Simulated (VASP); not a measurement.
VASP input:

### POSCAR
```
MoIr
1
    4.4458900000     0.0000000000     0.0000000000
    0.0000000000     2.7609300000     0.0000000000
    0.0000000000     0.0000000000     4.8210200000
Mo Ir
2 2
Direct
  0.2500000000   0.0000000000   0.8290900000
  0.7500000000   0.0000000000   0.1709100000
  0.2500000000   0.5000000000   0.3241400000
  0.7500000000   0.5000000000   0.6758600000
```

### KPOINTS
```
Automatic mesh
0
Gamma
1 2 1
0 0 0
```

### INCAR
```
SYSTEM = MoIr
PREC = Accurate
ENCUT = 400
EDIFF = 1E-6
NELM = 100
ALGO = Normal
LREAL = .FALSE.
LASPH = .TRUE.
ISMEAR = 0
SIGMA = 0.001
GGA = PE
LMAXMIX = 6
LWAVE = .FALSE.
LCHARG = .FALSE.
ISIF = 2
```

POTCAR, in this order: Mo_sv Ir (PBE.64 set). Program: vasp_std.

What VASP printed:

### standard output
```
 POSCAR found type information on POSCAR MoIr
 POSCAR found :  2 types and       4 ions
 Reading from existing POTCAR
 Reading from existing POTCAR
 LDA part: xc-table for (Slater+PW92), standard interpolation
 POSCAR, INCAR and KPOINTS ok, starting setup
 WAVECAR not read
 entering main loop
       N       E                     dE             d eps       ncg     rms          rms(c)
DAV:   1     0.497199391726E+03    0.49720E+03   -0.22407E+04   108   0.144E+03
DAV:   2    -0.140422448507E+02   -0.51124E+03   -0.50053E+03   108   0.517E+02
DAV:   3    -0.419015273260E+02   -0.27859E+02   -0.26031E+02   144   0.111E+02
DAV:   4    -0.428424149950E+02   -0.94089E+00   -0.92684E+00   136   0.202E+01
DAV:   5    -0.428636683611E+02   -0.21253E-01   -0.21233E-01   125   0.297E+00    0.291E+01
DAV:   6    -0.417268565645E+02    0.11368E+01   -0.93807E+00   141   0.240E+01    0.136E+01
DAV:   7    -0.417291647367E+02   -0.23082E-02   -0.11774E+01   146   0.224E+01    0.766E+00
DAV:   8    -0.407419125341E+02    0.98725E+00   -0.37197E+00   146   0.141E+01    0.238E+00
DAV:   9    -0.407656278073E+02   -0.23715E-01   -0.81329E-02   128   0.180E+00    0.285E+00
DAV:  10    -0.407432544195E+02    0.22373E-01   -0.40985E-02   138   0.144E+00    0.208E+00
DAV:  11    -0.407328563925E+02    0.10398E-01   -0.11783E-02   144   0.810E-01    0.236E+00
DAV:  12    -0.407283820049E+02    0.44744E-02   -0.10344E-03   122   0.257E-01    0.190E+00
DAV:  13    -0.407317399588E+02   -0.33580E-02   -0.56886E-04   136   0.197E-01    0.233E+00
DAV:  14    -0.407276116714E+02    0.41283E-02   -0.44000E-04   127   0.176E-01    0.160E+00
DAV:  15    -0.407293530641E+02   -0.17414E-02   -0.18237E-04   128   0.126E-01    0.230E+00
DAV:  16    -0.407281202428E+02    0.12328E-02   -0.22811E-04   122   0.136E-01    0.186E+00
DAV:  17    -0.407281292734E+02   -0.90306E-05   -0.15278E-04   111   0.125E-01    0.214E+00
DAV:  18    -0.407282540636E+02   -0.12479E-03   -0.14730E-04   111   0.120E-01    0.188E+00
DAV:  19    -0.407275840126E+02    0.67005E-03   -0.11964E-04   111   0.115E-01    0.161E+00
DAV:  20    -0.407279192192E+02   -0.33521E-03   -0.78753E-05   111   0.936E-02    0.176E+00
DAV:  21    -0.407276106768E+02    0.30854E-03   -0.83344E-05   111   0.951E-02    0.166E+00
DAV:  22    -0.407277847583E+02   -0.17408E-03   -0.77986E-05   111   0.941E-02    0.168E+00
DAV:  23    -0.407275473479E+02    0.23741E-03   -0.72132E-05   111   0.915E-02    0.152E+00
DAV:  24    -0.407276230973E+02   -0.75749E-04   -0.59603E-05   108   0.850E-02    0.149E+00
DAV:  25    -0.407274907762E+02    0.13232E-03   -0.52601E-05   108   0.798E-02    0.134E+00
DAV:  26    -0.407275163207E+02   -0.25545E-04   -0.43609E-05   108   0.737E-02    0.128E+00
DAV:  27    -0.407274433703E+02    0.72950E-04   -0.37301E-05   108   0.681E-02    0.114E+00
DAV:  28    -0.407274467831E+02   -0.34128E-05   -0.30210E-05   108   0.621E-02    0.105E+00
DAV:  29    -0.407274055426E+02    0.41241E-04   -0.24787E-05   108   0.561E-02    0.919E-01
DAV:  30    -0.407273999264E+02    0.56162E-05   -0.19206E-05   108   0.501E-02    0.817E-01
DAV:  31    -0.407273751129E+02    0.24814E-04   -0.14590E-05   108   0.437E-02    0.674E-01
DAV:  32    -0.407273687057E+02    0.64072E-05   -0.10265E-05   108   0.370E-02    0.563E-01
DAV:  33    -0.407273578429E+02    0.10863E-04   -0.69487E-06   108   0.304E-02    0.443E-01
DAV:  34    -0.407273542249E+02    0.36179E-05   -0.43900E-06    92   0.245E-02    0.352E-01
DAV:  35    -0.407273498566E+02    0.43684E-05   -0.25900E-06    84   0.185E-02    0.260E-01
DAV:  36    -0.407273473387E+02    0.25179E-05   -0.13082E-06    54   0.136E-02    0.166E-01
DAV:  37    -0.407273461504E+02    0.11883E-05   -0.49252E-07    54   0.869E-03    0.750E-02
DAV:  38    -0.407273462396E+02   -0.89218E-07   -0.10277E-07    54   0.411E-03
   1 F= -.40727346E+02 E0= -.40727067E+02  d E =-.559047E-03
```

**OUTCAR**
```
------------------------ aborting loop because EDIFF is reached ----------------------------------------
  FORCE on cell =-STRESS in cart. coord.  units (eV):
  Direction    XX          YY          ZZ          XY          YZ          ZX
  --------------------------------------------------------------------------------------
  Total        1.6919197     -8.6738007      9.7738834      0.0000000      0.0000000      0.0000000
  in kB       45.8075741   -234.8372469    264.6212355      0.0000000      0.0000000      0.0000000
  external PRESSURE =      25.1971876 kB  Pullay stress =       0.0000000 kB
  volume of cell :       59.18
      direct lattice vectors                 reciprocal lattice vectors
     4.445890000  0.000000000  0.000000000     0.224926843  0.000000000  0.000000000
     0.000000000  2.760930000  0.000000000     0.000000000  0.362196796  0.000000000
     0.000000000  0.000000000  4.821020000     0.000000000  0.000000000  0.207424985
  FREE ENERGIE OF THE ION-ELECTRON SYSTEM (eV)
  ---------------------------------------------------
  free  energy   TOTEN  =       -40.7273462396 eV

  energy  without entropy=      -40.7267871926  energy(sigma->0) =      -40.72706672
```
(Selected blocks of OUTCAR.)

Question: Read input and log: which fault does this run have?
A) fractional coordinates stand under the word Cartesian
B) the tetrahedron method needs a mesh, and KPOINTS holds a single point
C) a metal was run with a tiny SIGMA on a coarse mesh
D) NELM is too small, so the electronic loop ends before EDIFF is met

Answer: C, a metal was run with a tiny SIGMA on a coarse mesh. The run ends without an error. Against the sound run, the energy per atom (σ→0) goes up by 0.055 eV/atom; the pressure drops by 1.00 GPa.

To mend it, set ISMEAR = 1, set SIGMA = 0.1, correct KPOINTS.
### KPOINTS
```
Automatic mesh
0
Gamma
5 8 5
0 0 0
```
The mended run (PBE GGA, plane waves, VASP's PBE PAW potentials (set 64)) converges, and its OSZICAR ends with
```
   1 F= -.40945315E+02 E0= -.40945268E+02  d E =-.139771E-03
```

The structure comes from a computed database's MoIr entry (Pmma); how it stands against other phases isn't given here. The cell was not relaxed at this level.
